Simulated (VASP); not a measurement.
Level of theory: PBE GGA, VASP's PBE PAW potentials (set 64) (plane waves; VASP).

Gaps are without spin-orbit coupling.

volume per atom: 14.75 Å³/atom
band gap (over mesh and band path): 0.21 eV
smallest direct gap (over mesh and band path): 0.60 eV
Hill bulk modulus: 160 GPa
Hill shear modulus: 121 GPa

Task: Which relaxed crystal gives these values?
(A) BAs, F-43m (216)
(B) YN, Fm-3m (225)
(C) MgTe, F-43m (216)
(D) TlCl, Pm-3m (221)

Result: B, YN, Fm-3m (225)
